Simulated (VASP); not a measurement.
# TbO2 (Fm-3m) in VASP: single point with LDA+U

Aim: the single point of TbO2 with LDA+U.

All numbers are computed with VASP 6.6.1; they aren't measurements. Logs are shortened: lines on timing, memory, paths and dates and some standing lists are left out, and cuts for length are marked.

## Step 1: The cell of the first run

The structure is cubic, space group Fm-3m (No. 225). Conventional cell: a = 5.220 Å, b = 5.220 Å, c = 5.220 Å, α = 90.00°, β = 90.00°, γ = 90.00°. Within 3.0 Å of Tb (site symmetry m-3m) lie 8 O at 2.26 Å. Within 3.0 Å of O (site symmetry -43m) lie 4 Tb at 2.26 Å and 6 O at 2.61 Å.

## Step 2: Single point, LDA+U, collinear spin, zero start

INCAR reads:

```
SYSTEM = TbO2
  PREC = Accurate
  ENCUT = 600
  EDIFF = 1E-6
  ISMEAR = 0
  SIGMA = 0.05
  LREAL = .False.
  LASPH = .True.
  NELM = 200
  ALGO = Normal
  ISIF = 2
  LWAVE = .False.
  LCHARG = .False.
  ISPIN = 2
  MAGMOM = 0 0 0
  LORBIT = 11
  NUPDOWN = 0.0
  LMAXMIX = 6
  LDAU = .True.
  LDAUTYPE = 2
  LDAUL = 3 -1
  LDAUU = 8 0
  LDAUJ = 0 0
  LDAUPRINT = 1
  GGA = CA
  NBANDS = 26
  GGA_COMPAT = .False.
```

KPOINTS reads:

```
regular mesh
0
Gamma
  6 6 6
  0 0 0
```

POSCAR reads:

```
TbO2
1.0
    0.0000000000      2.6100033800      2.6100033800
    2.6100033800      0.0000000000      2.6100033800
    2.6100033800      2.6100033800      0.0000000000
Tb O
1 2
Direct
    0.0000000000      0.0000000000      0.0000000000
    0.2500000000      0.2500000000      0.2500000000
    0.7500000000      0.7500000000      0.7500000000
```

Potentials or basis: VASP PAW PBE potentials, release 64 (Tb, O).

The run is started by

```console
$ cat potpaw_PBE.64/Tb/POTCAR potpaw_PBE.64/O/POTCAR > POTCAR
$ mpirun -np 1 vasp_std > vasp.out
```

OUTCAR:

```text
SYSTEM = TbO2
   PREC = Accurate
   ENCUT = 600
   EDIFF = 1E-6
   ISMEAR = 0
   LREAL = .False.
   LASPH = .True.
   NELM = 200
   ISIF = 2
   ISPIN = 2
   LORBIT = 11
   NUPDOWN = 0.0
   GGA = CA

 ion  position               nearest neighbor table
   1  0.000  0.000  0.000-   3 2.26   3 2.26   3 2.26   2 2.26   3 2.26   2 2.26   2 2.26   2 2.26

   2  0.250  0.250  0.250-   1 2.26   1 2.26   1 2.26   1 2.26
   3  0.750  0.750  0.750-   1 2.26   1 2.26   1 2.26   1 2.26

  LATTYP: Found a face centered cubic cell.
 ALAT       =     5.2200067600

  Lattice vectors:

 A1 = (   0.0000000000,   2.6100033800,   2.6100033800)
 A2 = (   2.6100033800,   0.0000000000,   2.6100033800)
 A3 = (   2.6100033800,   2.6100033800,   0.0000000000)

Analysis of symmetry for initial positions (statically):
=====================================================================
 Subroutine PRICEL returns:
 Original cell was already a primitive cell.

 Routine SETGRP: Setting up the symmetry group for a
 face centered cubic supercell.

 Subroutine GETGRP returns: Found 48 space group operations
 (whereof 48 operations were pure point group operations)
 out of a pool of 48 trial point group operations.

The static configuration has the point symmetry O_h .

Analysis of symmetry for dynamics (positions and initial velocities):
=====================================================================
 Subroutine PRICEL returns:
 Original cell was already a primitive cell.

 Routine SETGRP: Setting up the symmetry group for a
 face centered cubic supercell.

 Subroutine GETGRP returns: Found 48 space group operations
 (whereof 48 operations were pure point group operations)
 out of a pool of 48 trial point group operations.

The dynamic configuration has the point symmetry O_h .

Analysis of structural, dynamic, and magnetic symmetry:
=====================================================================
 Subroutine PRICEL returns:
 Original cell was already a primitive cell.

[... 182 lines left out ...]
  o =  0.9921  v =  0.0000  0.0000  0.0000  0.0005 -0.6124 -0.0000  0.7906  0.0000  0.0000  0.0000  0.0000  0.0000  0.0000  0.0000      0.0000  0.0000  0.0000  0.0000  0.0000  0.0000  0.0000  0.0000  0.0000  0.0000  0.0000  0.0000  0.0000  0.0000
  o =  0.9921  v = -0.7906  0.0000 -0.6124  0.0000 -0.0000 -0.0000  0.0000  0.0000  0.0000  0.0000  0.0000  0.0000  0.0000  0.0000      0.0000  0.0000  0.0000  0.0000  0.0000  0.0000  0.0000  0.0000  0.0000  0.0000  0.0000  0.0000  0.0000  0.0000
  o =  0.9921  v =  0.0000 -0.0000 -0.0000 -1.0000 -0.0003 -0.0000  0.0004  0.0000  0.0000  0.0000  0.0000  0.0000  0.0000  0.0000      0.0000  0.0000  0.0000  0.0000  0.0000  0.0000  0.0000  0.0000  0.0000  0.0000  0.0000  0.0000  0.0000  0.0000

 number of electron      30.9999980 magnetization       0.0000000

 Free energy of the ion-electron system (eV)
  ---------------------------------------------------
  ext. energy  EPLUGINS =         0.00000000
  ---------------------------------------------------
  free energy    TOTEN  =       -21.31295318 eV

  energy without entropy =      -21.30509504  energy(sigma->0) =      -21.30902411

 E-fermi :   1.8690     XC(G=0): -12.3530

 val. band max:        1.8421480053   @ k =   0.5000   0.3333   0.1667
 cond. band min:       1.8977233591   @ k =  -0.3333   0.3333   0.1667
 fundamental gap:      0.0555753538
 Fermi energy:         1.8689540364

 spin component 1

 k-point     1 :       0.0000    0.0000    0.0000
  band No.  band energies     occupation
      1     -39.9522      1.00000
      2     -16.7610      1.00000
      3     -16.7610      1.00000
      4     -16.7610      1.00000
      5     -15.1103      1.00000
      6     -13.2474      1.00000
[... 453 lines left out ...]
     25      16.8481      0.00000
     26      18.0552      0.00000
 Fermi energy:         1.8689580099

 spin component 2

 k-point     1 :       0.0000    0.0000    0.0000
  band No.  band energies     occupation
      1     -39.9522      1.00000
      2     -16.7610      1.00000
      3     -16.7610      1.00000
      4     -16.7610      1.00000
      5     -15.1103      1.00000
      6     -13.2474      1.00000
[... 453 lines left out ...]
     25      16.8481      0.00000
     26      18.0552      0.00000

------------------------ aborting loop because EDIFF is reached ----------------------------------------

  FORCE on cell =-STRESS in cart. coord.  units (eV):
  Direction    XX          YY          ZZ          XY          YZ          ZX
  --------------------------------------------------------------------------------------
  -------------------------------------------------------------------------------------
  Total        3.0728746      3.0728746      3.0728746      0.0000000      0.0000000      0.0000000
  in kB      138.4529509    138.4529509    138.4529509      0.0000000      0.0000000      0.0000000
  external PRESSURE =     138.4529509 kB  Pullay stress =       0.0000000 kB

 VOLUME and BASIS-vectors are now :
 -----------------------------------------------------------------------------
  energy-cutoff  :      600.00
  volume of cell :       35.56
      direct lattice vectors                 reciprocal lattice vectors
     0.000000000  2.610003380  2.610003380    -0.191570633  0.191570633  0.191570633
     2.610003380  0.000000000  2.610003380     0.191570633 -0.191570633  0.191570633
     2.610003380  2.610003380  0.000000000     0.191570633  0.191570633 -0.191570633

 POSITION                                       TOTAL-FORCE (eV/Angst)
 -----------------------------------------------------------------------------------
      0.00000      0.00000      0.00000        -0.000000      0.000000     -0.000000
      1.30500      1.30500      1.30500         0.000000      0.000000      0.000000
      3.91501      3.91501      3.91501        -0.000000     -0.000000     -0.000000
 -----------------------------------------------------------------------------------
    total drift:                                0.000000     -0.000000     -0.000000

  FREE ENERGIE OF THE ION-ELECTRON SYSTEM (eV)
  ---------------------------------------------------
  free  energy   TOTEN  =       -21.3129531804 eV

  energy  without entropy=      -21.3050950405  energy(sigma->0) =      -21.30902411

 total charge

# of ion       s       p       d       f       tot
--------------------------------------------------
    1        2.039   5.693   0.582   7.976  16.290
    2        1.566   3.405   0.000   0.000   4.971
    3        1.566   3.405   0.000   0.000   4.971
--------------------------------------------------
tot          5.172  12.502   0.582   7.976  26.232

 magnetization (x)

# of ion       s       p       d       f       tot
--------------------------------------------------
    1       -0.000  -0.000   0.000  -0.000  -0.000
    2        0.000   0.000   0.000   0.000   0.000
    3        0.000   0.000   0.000   0.000   0.000
--------------------------------------------------
tot         -0.000   0.000   0.000  -0.000   0.000
```

OSZICAR:

```text
N       E                     dE             d eps       ncg     rms          rms(c)
DAV:   1     0.233296374531E+03    0.23330E+03   -0.13035E+04  2318   0.662E+03
[... 45 lines left out ...]
DAV:  47    -0.213133134480E+02    0.12002E-02   -0.19586E-03  1976   0.323E+00    0.738E-01
DAV:  48    -0.213129264685E+02    0.38698E-03   -0.21090E-03  2972   0.223E+00    0.552E-01
DAV:  49    -0.213129064364E+02    0.20032E-04   -0.37528E-04  3032   0.453E-01    0.585E-01
DAV:  50    -0.213129436855E+02   -0.37249E-04   -0.84447E-05  2912   0.443E-01    0.340E-01
DAV:  51    -0.213129523340E+02   -0.86484E-05   -0.27840E-05  2928   0.178E-01    0.210E-01
DAV:  52    -0.213129535599E+02   -0.12260E-05   -0.11923E-05  2360   0.241E-01    0.908E-02
DAV:  53    -0.213129531804E+02    0.37948E-06   -0.14712E-06  1144   0.392E-02
   1 F= -.21312953E+02 E0= -.21309024E+02  d E =-.785814E-02  mag=     0.0000
```

Wall time 2.7 min (1 thread of Intel Xeon 8481C, shared host); peak memory 0.19 GiB.

Results:

```
Free energy                                           : -21.3130 eV
Pressure                                              : 13.8 GPa
Net moment                                            : 0.00 μB per cell
Valence electrons inside the program's atomic spheres : Tb 16.29; O 4.97
```

Eigenvalues of the final occupation matrices:
```
    site  spin  trace                         eigenvalues
site 1 f     1   3.99  0.01 0.01 0.01 0.98 0.99 0.99 0.99
site 1 f     2   3.99  0.01 0.01 0.01 0.98 0.99 0.99 0.99
```

Caveat: the magnetic or orbital state may not be the lowest; the cell stands under pressure; the PAW data sets were made with another functional, which shifts forces and pressure a little; spin-orbit coupling is left out, which moves the levels of the heavy elements; the total moment is fixed, so each spin has its own Fermi level.
